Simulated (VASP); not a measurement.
# Cobalt under strain, part 2 of 4

How does the pressure of Cobalt answer to a change of volume? The bands are shown for each cell. All runs use r2SCAN. Left out of this account: 1 further run (fields: a reference on another mesh). The start is a cell from a database of measured crystal structures.

VASP 6.6.1; r2SCAN, spin-polarised from a ferromagnetic start; plane waves and PAW (Co).

Still holding for the runs below: The magnetic state follows from one typed start and may not be the lowest.

So far, pressure (GPa): step 2 (bands, cell as listed) -9.14.

### 3. Bands, volume times 1.04

The cell is expanded evenly, with fractional positions held.

The input, INCAR:

```
SYSTEM = Co
PREC = Accurate
ENCUT = 400
EDIFF = 1E-06
NELM = 100
ISMEAR = -1
SIGMA = 0.05
LREAL = .FALSE.
ALGO = Normal
METAGGA = R2SCAN
LASPH = .TRUE.
NBANDS = 25
ISPIN = 2
MAGMOM = 2 2
LMAXMIX = 4
LORBIT = 11
LWAVE = .FALSE.
LCHARG = .FALSE.
KPAR = 2
```

The input, POSCAR:

```
Co
1.0
    2.5403958891      0.0000000000      0.0000000000
   -1.2701979446      2.2000473756      0.0000000000
    0.0000000000      0.0000000000      4.1234574576
Co
2
Direct
    0.3333333333      0.6666666667      0.2500000000
    0.6666666667      0.3333333333      0.7500000000
```

The input, KPOINTS:

```
Automatic mesh
0
Gamma
18 18 10
0 0 0
```

The input, KPOINTS_OPT:

```
Line mode
16
Line-mode
Reciprocal
  0.00000000   0.00000000   0.00000000 GAMMA
  0.50000000   0.00000000   0.00000000 M

  0.50000000   0.00000000   0.00000000 M
  0.33333333   0.33333333   0.00000000 K

  0.33333333   0.33333333   0.00000000 K
  0.00000000   0.00000000   0.00000000 GAMMA

  0.00000000   0.00000000   0.00000000 GAMMA
  0.00000000   0.00000000   0.50000000 A

  0.00000000   0.00000000   0.50000000 A
  0.50000000   0.00000000   0.50000000 L

  0.50000000   0.00000000   0.50000000 L
  0.33333333   0.33333333   0.50000000 H

  0.33333333   0.33333333   0.50000000 H
  0.00000000   0.00000000   0.50000000 A

  0.50000000   0.00000000   0.50000000 L
  0.50000000   0.00000000   0.00000000 M

  0.33333333   0.33333333   0.00000000 K
  0.33333333   0.33333333   0.50000000 H
```

PAW data sets: Co (PBE family, release 64).

Started as:

```
mpirun -np 2 vasp_std
```

Output:

```text
[banner, memory and clock lines left out]
running    2 mpi-ranks, on    1 nodes
 distrk:  each k-point on    1 cores,    2 groups
 distr:  one band on    1 cores,    1 groups

 POSCAR found type information on POSCAR Co
 POSCAR found :  1 types and       2 ions
 [... a notice as in an earlier step ...]

 LDA part: xc-table for (None), standard interpolation
 POSCAR, INCAR and KPOINTS ok, starting setup
 FFT: planning ... GRIDC
 FFT: planning ... GRID_SOFT
 FFT: planning ... GRID
 WAVECAR not read
 entering main loop
       N       E                     dE             d eps       ncg     rms          rms(c)
DAV:   1     0.658698826189E+02    0.65870E+02   -0.66205E+03 24040   0.832E+02
DAV:   2    -0.256913673427E+02   -0.91561E+02   -0.80469E+02 23296   0.175E+02
DAV:   3    -0.314501307143E+02   -0.57588E+01   -0.55458E+01 25977   0.498E+01
DAV:   4    -0.315459642900E+02   -0.95834E-01   -0.95731E-01 29103   0.569E+00
DAV:   5    -0.315485940847E+02   -0.26298E-02   -0.26288E-02 28292   0.905E-01    0.166E+01
DAV:   6    -0.271384710861E+02    0.44101E+01   -0.98912E+00 30173   0.631E+01    0.109E+01
DAV:   7    -0.263155218336E+02    0.82295E+00   -0.17897E+00 30215   0.204E+01    0.457E+00
DAV:   8    -0.263453370501E+02   -0.29815E-01   -0.10398E-01 28917   0.234E+00    0.198E+00
DAV:   9    -0.263317079632E+02    0.13629E-01   -0.19847E-02 31937   0.121E+00    0.711E-01
DAV:  10    -0.263298505472E+02    0.18574E-02   -0.22613E-03 33064   0.674E-01    0.230E-01
DAV:  11    -0.263298903385E+02   -0.39791E-04   -0.96827E-04 33012   0.399E-01    0.868E-02
DAV:  12    -0.263299227262E+02   -0.32388E-04   -0.95245E-05 26385   0.775E-02    0.595E-02
DAV:  13    -0.263299501863E+02   -0.27460E-04   -0.40136E-05 30210   0.495E-02    0.173E-02
DAV:  14    -0.263299561195E+02   -0.59333E-05   -0.64911E-06 27143   0.161E-02    0.695E-03
DAV:  15    -0.263299553959E+02    0.72369E-06   -0.77913E-07 22150   0.555E-03
   1 F= -.26329955E+02 E0= -.26322676E+02  d E =-.145592E-01  mag=     3.6042
 Start KPOINTS_OPT (optional k-point list driver)
k-point batch [1-144\144]
       N       E                     dE             ncg
DAV:   1     0.330109848845E+05   -0.51854E+05    15368
DAV:   2     0.198725002264E+05   -0.13138E+05    15074
DAV:   3     0.190537561116E+05   -0.81874E+03    17059
DAV:   4     0.190403937184E+05   -0.13362E+02    19492
DAV:   5     0.190400463396E+05   -0.34738E+00    17854
DAV:   6     0.190400302029E+05   -0.16137E-01    19827
DAV:   7     0.190400299954E+05   -0.20754E-03    17504
DAV:   8     0.190400299870E+05   -0.84497E-05    13735
DAV:   9     0.190400299865E+05   -0.46361E-06    12658
```

The job ended after 3.5 min (2 MPI ranks of Intel Xeon 6975P-C (Granite Rapids), shared host; peak memory 0.6 GiB).

OUTCAR, selected parts (step 3):

```text
  LATTYP: Found a hexagonal cell.
 ALAT       =     2.5403958891
 C/A-ratio  =     1.6231554599

 Found    222 irreducible k-points:

   dimension x,y,z NGX =    18 NGY =   18 NGZ =   28
   dimension x,y,z NGXF=    36 NGYF=   36 NGZF=   56

   ENCUT  =  400.0 eV  29.40 Ry    5.42 a.u.   4.14  4.14  6.72*2*pi/ulx,y,z

   NELECT =      18.0000    total number of electrons

 E-fermi :   9.5154

 spin component 1
 k-point     1 :       0.0000    0.0000    0.0000
  band No.  band energies     occupation
    ...
      8       6.7465      1.00000
      9       6.7465      1.00000
     10       7.7210      1.00000
     11       7.7210      1.00000
     12       9.2632      0.99359
     13      15.0761      0.00000
     14      31.6927      0.00000
     15      33.6849      0.00000
     16      33.6852      0.00000
     17      34.6729      0.00000
    ...

 k-point     2 :       0.0556    0.0000    0.0000
  band No.  band energies     occupation
    ...
      7       6.5023      1.00000
      8       6.7008      1.00000
      9       6.7184      1.00000
     10       7.4208      1.00000
     11       7.7328      1.00000
     12       9.6865      0.03164
     13      15.1010      0.00000
     14      30.6270      0.00000
     15      32.2813      0.00000
     16      32.4118      0.00000
    ...

 k-point     3 :       0.1111    0.0000    0.0000
  band No.  band energies     occupation
    ...
      7       6.4994      1.00000
      8       6.6206      1.00000
      9       6.6415      1.00000
     10       6.9918      1.00000
     11       7.7628      1.00000
     12      10.5508      0.00000
     13      15.1806      0.00000
     14      28.1050      0.00000
     15      30.7681      0.00000
     16      31.4956      0.00000
    ...

 k-point     4 :       0.1667    0.0000    0.0000
  band No.  band energies     occupation
    ...
      7       6.5851      1.00000
      8       6.6232      1.00000
      9       6.7721      1.00000
     10       6.8063      1.00000
     11       7.7999      1.00000
     12      11.5883      0.00000
     13      15.3276      0.00000
     14      25.4423      0.00000
     15      29.2266      0.00000
     16      30.8113      0.00000
    ...

  Total       -2.3302423     -2.3302423     -2.1547983      0.0000000      0.0000000      0.0000000
  in kB     -162.0006341   -162.0006341   -149.8035979      0.0000000      0.0000000      0.0000000
  external PRESSURE =    -157.9349554 kB  Pullay stress =       0.0000000 kB

  energy-cutoff  :      400.00
  volume of cell :       23.05
      direct lattice vectors                 reciprocal lattice vectors
     2.540395889  0.000000000  0.000000000     0.393639434  0.227267833  0.000000000
    -1.270197945  2.200047376  0.000000000     0.000000000  0.454535666  0.000000000
     0.000000000  0.000000000  4.123457458     0.000000000  0.000000000  0.242514931

 POSITION                                       TOTAL-FORCE (eV/Angst)
 -----------------------------------------------------------------------------------
     -0.00000      1.46670      1.03086        -0.000000     -0.000000      0.000000
      1.27020      0.73335      3.09259         0.000000      0.000000      0.000000
 -----------------------------------------------------------------------------------
    total drift:                               -0.000000      0.000000     -0.000000

  FREE ENERGIE OF THE ION-ELECTRON SYSTEM (eV)
  ---------------------------------------------------
  free  energy   TOTEN  =       -26.3299553959 eV

  energy  without entropy=      -26.3153961685  energy(sigma->0) =      -26.32267578

 total charge
# of ion       s       p       d       tot
------------------------------------------
    1        0.487   0.511   7.179   8.178
    2        0.487   0.511   7.179   8.178
--------------------------------------------------
tot          0.975   1.023  14.358  16.356

 magnetization (x)
# of ion       s       p       d       tot
------------------------------------------
    1       -0.011  -0.080   1.974   1.883
    2       -0.011  -0.080   1.974   1.883
--------------------------------------------------
tot         -0.022  -0.160   3.948   3.766

[... 3 parts as in an earlier step ...]

[... 11 further parts left out ...]
```

This step gave:

```yaml
free_energy_toten: -26.33 eV
energy_at_zero_smearing: -26.32 eV
fermi_energy: 9.515 eV
pressure: -15.79 GPa
moment_of_the_cell_from_the_last_line_of_the_log: 3.604 μB
```

Spin moment in the PAW sphere by atom:

```tsv
atom	spin moment in the PAW sphere (μB)
Co1	1.88
Co2	1.88
```

Spin up. Electronic bands along the path, in eV, zero at the Fermi level; # counts the bands kept:

```tsv
point	#7	#8	#9	#10	#11	#12	#13	#14
Γ	-3.05	-2.77	-2.77	-1.79	-1.79	-0.25	5.56	22.18
0.53 of the way	-2.97	-2.42	-2.38	-2.27	-1.66	4.21	6.27	11.44
M	-2.92	-1.63	-1.61	-1.50	0.70	2.70	9.25	9.93
0.47 of the way	-2.87	-1.74	-1.70	-1.63	1.63	3.21	10.05	10.37
K	-2.70	-1.84	-1.84	-1.80	3.96	4.77	4.77	11.95
0.47 of the way	-2.93	-2.60	-2.07	-1.70	-1.62	5.22	6.69	11.68
Γ	-3.05	-2.77	-2.77	-1.79	-1.79	-0.25	5.56	22.18
0.53 of the way	-3.20	-2.46	-2.46	-2.36	-1.85	-1.85	9.10	20.35
A	-3.39	-3.39	-2.07	-2.07	-2.07	-2.07	14.46	14.46
0.53 of the way	-2.79	-2.79	-2.02	-2.02	-1.18	-1.18	13.38	13.38
L	-1.88	-1.88	-1.55	-1.55	1.32	1.32	6.55	6.55
0.47 of the way	-2.31	-2.31	-1.65	-1.65	2.67	2.67	6.77	6.77
H	-2.71	-2.71	-1.70	-1.70	5.26	5.26	6.76	6.76
0.47 of the way	-2.77	-2.77	-1.73	-1.73	-0.66	-0.66	13.68	13.68
A	-3.39	-3.39	-2.07	-2.07	-2.07	-2.07	14.46	14.46
jump to L	-1.88	-1.88	-1.55	-1.55	1.32	1.32	6.55	6.55
0.47 of the way	-1.99	-1.69	-1.59	-1.52	0.55	2.36	7.45	7.54
M	-2.92	-1.63	-1.61	-1.50	0.70	2.70	9.25	9.93
jump to K	-2.70	-1.84	-1.84	-1.80	3.96	4.77	4.77	11.95
0.53 of the way	-2.76	-2.24	-1.76	-1.76	4.88	5.00	5.00	9.26
H	-2.71	-2.71	-1.70	-1.70	5.26	5.26	6.76	6.76
```

Spin down. The electronic bands at the labelled points (eV, zero at the Fermi level; # counts the bands kept):

```tsv
point	#4	#5	#6	#7	#8	#9	#10	#11
Γ	-0.81	-0.77	-0.77	-0.42	-0.42	0.06	0.06	1.22
0.53 of the way	-1.86	-0.92	-0.51	-0.50	0.21	0.31	0.51	1.40
M	-2.22	-0.94	-0.87	-0.55	1.30	1.45	1.46	2.41
0.47 of the way	-2.48	-1.05	-1.02	-0.45	1.11	1.26	1.33	3.09
K	-2.75	-1.23	-1.23	-0.22	0.99	0.99	1.22	4.98
0.47 of the way	-2.21	-0.93	-0.87	-0.38	0.06	0.70	1.05	1.33
Γ	-0.81	-0.77	-0.77	-0.42	-0.42	0.06	0.06	1.22
0.53 of the way	-1.11	-0.87	-0.87	-0.60	-0.60	0.42	0.42	1.16
A	-1.50	-0.83	-0.83	-0.83	-0.83	0.89	0.89	0.89
0.53 of the way	-1.97	-1.12	-1.12	-0.08	-0.08	0.89	0.89	1.33
L	-2.30	0.00	0.00	0.14	0.14	1.39	1.39	2.01
0.47 of the way	-2.12	-1.17	-1.17	0.23	0.23	1.24	1.24	3.51
H	-2.41	-1.83	-1.83	-0.01	-0.01	1.17	1.17	5.96
0.47 of the way	-1.99	-1.37	-1.37	-0.05	-0.05	1.18	1.18	1.53
A	-1.50	-0.83	-0.83	-0.83	-0.83	0.89	0.89	0.89
jump to L	-2.30	0.00	0.00	0.14	0.14	1.39	1.39	2.01
0.47 of the way	-2.52	-0.65	-0.55	0.12	0.95	1.36	1.43	1.69
M	-2.22	-0.94	-0.87	-0.55	1.30	1.45	1.46	2.41
jump to K	-2.75	-1.23	-1.23	-0.22	0.99	0.99	1.22	4.98
0.53 of the way	-2.66	-1.50	-1.50	-0.23	0.64	1.09	1.09	5.87
H	-2.41	-1.83	-1.83	-0.01	-0.01	1.17	1.17	5.96
```

 The pressure is -15.79 GPa.

For the pressure, step 2 gave -9.14 GPa; this run, with cell volume +4.0 %, gives -15.8 GPa.

### 4. Bands, volume times 1.08

The cell is expanded evenly, with fractional positions held.

INCAR is that of step 3.

The input, POSCAR:

```
Co
1.0
    2.5725562132      0.0000000000      0.0000000000
   -1.2862781066      2.2278990333      0.0000000000
    0.0000000000      0.0000000000      4.1756586632
Co
2
Direct
    0.3333333333      0.6666666667      0.2500000000
    0.6666666667      0.3333333333      0.7500000000
```

KPOINTS is that of step 3.

KPOINTS_OPT is that of step 3.

Started as:

```
mpirun -np 2 vasp_std
```

Output:

```text
[... set-up lines as in an earlier step ...]
 entering main loop
       N       E                     dE             d eps       ncg     rms          rms(c)
DAV:   1     0.670505200369E+02    0.67051E+02   -0.65873E+03 23848   0.824E+02
DAV:   2    -0.256649811709E+02   -0.92716E+02   -0.81568E+02 23212   0.175E+02
DAV:   3    -0.314410794337E+02   -0.57761E+01   -0.55394E+01 25899   0.497E+01
DAV:   4    -0.315373338502E+02   -0.96254E-01   -0.96148E-01 29218   0.569E+00
DAV:   5    -0.315399752040E+02   -0.26414E-02   -0.26407E-02 28190   0.886E-01    0.162E+01
DAV:   6    -0.271613110956E+02    0.43787E+01   -0.10611E+01 29813   0.645E+01    0.117E+01
DAV:   7    -0.262045821972E+02    0.95673E+00   -0.19060E+00 30241   0.212E+01    0.445E+00
DAV:   8    -0.262433400058E+02   -0.38758E-01   -0.11710E-01 29234   0.251E+00    0.190E+00
DAV:   9    -0.262325616711E+02    0.10778E-01   -0.20528E-02 31603   0.121E+00    0.725E-01
DAV:  10    -0.262306118631E+02    0.19498E-02   -0.23916E-03 33097   0.676E-01    0.260E-01
DAV:  11    -0.262306728049E+02   -0.60942E-04   -0.12704E-03 33208   0.463E-01    0.949E-02
DAV:  12    -0.262307113626E+02   -0.38558E-04   -0.12002E-04 26143   0.851E-02    0.641E-02
DAV:  13    -0.262307413545E+02   -0.29992E-04   -0.59491E-05 28401   0.669E-02    0.185E-02
DAV:  14    -0.262307494089E+02   -0.80544E-05   -0.87474E-06 26970   0.186E-02    0.693E-03
DAV:  15    -0.262307472902E+02    0.21187E-05   -0.10883E-06 23056   0.731E-03    0.340E-03
DAV:  16    -0.262307481849E+02   -0.89464E-06   -0.54323E-07 15077   0.672E-03
   1 F= -.26230748E+02 E0= -.26223239E+02  d E =-.150191E-01  mag=     3.6497
 Start KPOINTS_OPT (optional k-point list driver)
k-point batch [1-144\144]
       N       E                     dE             ncg
DAV:   1     0.319949692701E+05   -0.51998E+05    15392
DAV:   2     0.189886417019E+05   -0.13006E+05    15044
DAV:   3     0.181819298908E+05   -0.80671E+03    16887
DAV:   4     0.181684871337E+05   -0.13443E+02    19772
DAV:   5     0.181681479433E+05   -0.33919E+00    18002
DAV:   6     0.181681306279E+05   -0.17315E-01    20273
DAV:   7     0.181681304901E+05   -0.13779E-03    17239
DAV:   8     0.181681304853E+05   -0.48566E-05    13699
DAV:   9     0.181681304848E+05   -0.45325E-06    12816
```

The job ended after 3.6 min (2 MPI ranks; peak memory 0.62 GiB).

Parts of OUTCAR (step 4):

```text
  LATTYP: Found a hexagonal cell.
 ALAT       =     2.5725562132
 C/A-ratio  =     1.6231554598

 Found    222 irreducible k-points:

   ENCUT  =  400.0 eV  29.40 Ry    5.42 a.u.   4.20  4.20  6.81*2*pi/ulx,y,z

   NELECT =      18.0000    total number of electrons

 E-fermi :   9.0334

 spin component 1
 k-point     1 :       0.0000    0.0000    0.0000
  band No.  band energies     occupation
    ...
      8       6.2406      1.00000
      9       6.2407      1.00000
     10       7.1572      1.00000
     11       7.1573      1.00000
     12       8.7982      0.99102
     13      14.2692      0.00000
     14      30.8645      0.00000
     15      32.5118      0.00000
     16      32.5121      0.00000
     17      33.7313      0.00000
    ...

 k-point     2 :       0.0556    0.0000    0.0000
  band No.  band energies     occupation
    ...
      7       6.0215      1.00000
      8       6.1982      1.00000
      9       6.2144      1.00000
     10       6.8911      1.00000
     11       7.1682      1.00000
     12       9.1836      0.04725
     13      14.2952      0.00000
     14      29.6981      0.00000
     15      31.2694      0.00000
     16      31.2912      0.00000
    ...

 k-point     3 :       0.1111    0.0000    0.0000
  band No.  band energies     occupation
    ...
      7       6.0152      1.00000
      8       6.1331      1.00000
      9       6.1425      1.00000
     10       6.4903      1.00000
     11       7.1960      1.00000
     12       9.9999      0.00000
     13      14.3781      0.00000
     14      27.1456      0.00000
     15      29.6934      0.00000
     16      30.5420      0.00000
    ...

 k-point     4 :       0.1667   -0.0000    0.0000
  band No.  band energies     occupation
    ...
      7       6.1015      1.00000
      8       6.1403      1.00000
      9       6.2757      1.00000
     10       6.3077      1.00000
     11       7.2306      1.00000
     12      10.9959      0.00000
     13      14.5308      0.00000
     14      24.5107      0.00000
     15      28.1942      0.00000
     16      29.8643      0.00000
    ...

  Total       -3.2287185     -3.2287185     -2.9770635      0.0000000      0.0000000      0.0000000
  in kB     -216.1500748   -216.1500748   -199.3027571      0.0000000      0.0000000      0.0000000
  external PRESSURE =    -210.5343022 kB  Pullay stress =       0.0000000 kB

  energy-cutoff  :      400.00
  volume of cell :       23.93
      direct lattice vectors                 reciprocal lattice vectors
     2.572556213  0.000000000  0.000000000     0.388718425  0.224426687  0.000000000
    -1.286278107  2.227899033  0.000000000     0.000000000  0.448853375  0.000000000
     0.000000000  0.000000000  4.175658663     0.000000000  0.000000000  0.239483176

 POSITION                                       TOTAL-FORCE (eV/Angst)
 -----------------------------------------------------------------------------------
     -0.00000      1.48527      1.04391         0.000000     -0.000000      0.000000
      1.28628      0.74263      3.13174        -0.000000      0.000000      0.000000
 -----------------------------------------------------------------------------------
    total drift:                               -0.000000      0.000000     -0.000000

  FREE ENERGIE OF THE ION-ELECTRON SYSTEM (eV)
  ---------------------------------------------------
  free  energy   TOTEN  =       -26.2307481849 eV

  energy  without entropy=      -26.2157290547  energy(sigma->0) =      -26.22323862

 total charge
# of ion       s       p       d       tot
------------------------------------------
    1        0.473   0.482   7.158   8.113
    2        0.473   0.482   7.158   8.113
--------------------------------------------------
tot          0.947   0.965  14.315  16.227

 magnetization (x)
# of ion       s       p       d       tot
------------------------------------------
    1       -0.010  -0.078   2.003   1.916
    2       -0.010  -0.078   2.003   1.916
--------------------------------------------------
tot         -0.020  -0.156   4.007   3.831

[... 4 parts as in an earlier step ...]

[... 11 further parts left out ...]
```

Numbers from this step:

```yaml
scf_cycles: 16
free_energy_toten: -26.23 eV
energy_at_zero_smearing: -26.22 eV
fermi_energy: 9.033 eV
pressure: -21.05 GPa
moment_of_the_cell_from_the_last_line_of_the_log: 3.650 μB
```

Spin moment in the PAW sphere by atom:

```tsv
atom	spin moment in the PAW sphere (μB)
Co1	1.92
Co2	1.92
```

Spin up. Electronic bands along the path, in eV, zero at the Fermi level; # counts the bands kept:

```tsv
point	#7	#8	#9	#10	#11	#12	#13	#14
Γ	-3.05	-2.79	-2.79	-1.88	-1.88	-0.24	5.24	21.83
0.47 of the way	-2.91	-2.63	-2.61	-2.46	-1.76	3.31	5.79	12.46
M	-2.92	-1.72	-1.70	-1.59	0.60	2.51	8.96	9.58
0.47 of the way	-2.87	-1.81	-1.79	-1.71	1.51	3.00	9.73	10.05
K	-2.72	-1.90	-1.90	-1.88	3.80	4.53	4.53	11.59
0.47 of the way	-2.94	-2.61	-2.12	-1.79	-1.70	5.02	6.40	11.33
Γ	-3.05	-2.79	-2.79	-1.88	-1.88	-0.24	5.24	21.83
0.47 of the way	-3.16	-2.55	-2.55	-2.02	-1.91	-1.91	8.08	20.69
A	-3.36	-3.36	-2.14	-2.14	-2.14	-2.14	14.04	14.04
0.47 of the way	-2.89	-2.89	-2.12	-2.12	-1.46	-1.46	14.23	14.23
L	-1.94	-1.94	-1.64	-1.64	1.26	1.26	6.22	6.22
0.53 of the way	-2.43	-2.43	-1.74	-1.74	2.87	2.87	6.51	6.51
H	-2.73	-2.73	-1.78	-1.78	5.05	5.05	6.51	6.51
0.53 of the way	-2.80	-2.80	-1.94	-1.94	-1.17	-1.17	14.49	14.49
A	-3.36	-3.36	-2.14	-2.14	-2.14	-2.14	14.04	14.04
jump to L	-1.94	-1.94	-1.64	-1.64	1.26	1.26	6.22	6.22
0.47 of the way	-2.06	-1.76	-1.67	-1.61	0.51	2.21	7.13	7.22
M	-2.92	-1.72	-1.70	-1.59	0.60	2.51	8.96	9.58
jump to K	-2.72	-1.90	-1.90	-1.88	3.80	4.53	4.53	11.59
0.53 of the way	-2.77	-2.29	-1.83	-1.83	4.69	4.77	4.77	8.96
H	-2.73	-2.73	-1.78	-1.78	5.05	5.05	6.51	6.51
```

Spin down. Electronic bands along the path, in eV, zero at the Fermi level; # counts the bands kept:

```tsv
point	#4	#5	#6	#7	#8	#9	#10	#11
Γ	-0.80	-0.73	-0.73	-0.39	-0.39	0.08	0.08	1.18
0.47 of the way	-1.65	-0.84	-0.37	-0.36	0.00	0.09	0.32	1.33
M	-2.16	-0.87	-0.80	-0.53	1.24	1.38	1.41	2.29
0.47 of the way	-2.40	-0.98	-0.95	-0.43	1.06	1.20	1.29	2.94
K	-2.63	-1.15	-1.15	-0.20	0.93	0.93	1.18	4.79
0.47 of the way	-2.09	-0.86	-0.82	-0.34	0.06	0.67	1.00	1.29
Γ	-0.80	-0.73	-0.73	-0.39	-0.39	0.08	0.08	1.18
0.47 of the way	-1.01	-0.81	-0.81	-0.53	-0.53	0.35	0.35	1.14
A	-1.44	-0.77	-0.77	-0.77	-0.77	0.86	0.86	0.86
0.47 of the way	-1.79	-1.07	-1.07	-0.17	-0.17	0.83	0.83	1.19
L	-2.18	-0.01	-0.01	0.16	0.16	1.33	1.33	1.92
0.53 of the way	-1.97	-1.29	-1.29	0.18	0.18	1.17	1.17	3.69
H	-2.28	-1.75	-1.75	0.00	0.00	1.11	1.11	5.74
0.53 of the way	-1.83	-1.23	-1.23	-0.07	-0.07	0.96	0.96	1.30
A	-1.44	-0.77	-0.77	-0.77	-0.77	0.86	0.86	0.86
jump to L	-2.18	-0.01	-0.01	0.16	0.16	1.33	1.33	1.92
0.47 of the way	-2.39	-0.63	-0.50	0.11	0.93	1.30	1.36	1.61
M	-2.16	-0.87	-0.80	-0.53	1.24	1.38	1.41	2.29
jump to K	-2.63	-1.15	-1.15	-0.20	0.93	0.93	1.18	4.79
0.53 of the way	-2.52	-1.42	-1.42	-0.21	0.63	1.03	1.03	5.63
H	-2.28	-1.75	-1.75	0.00	0.00	1.11	1.11	5.74
```

 The pressure is -21.05 GPa.

Between step 2 and this run (cell volume +8.0 %) the value for the pressure moves from -9.14 GPa to -21.1 GPa.

[end of part 2 of 4]

[Lines on the potential files, build, host, timing and source positions are cut from VASP's logs without a mark.]

[Logs are printed without paths, hosts, clocks, repeated set-up lines and the standing remarks that a program may print on its own settings, such as how far it seeks lower states.]

[Hosts, paths, dates, database ids (printed as entryN), source tags and the programs' standing remarks are cut or masked in the printed files.]

[A measured line is paired with the nearest computed mode of its activity, which favours agreement.]

[In band tables of VASP the shares of atoms and orbitals are scaled to a sum of 1 inside the atoms' spheres.]
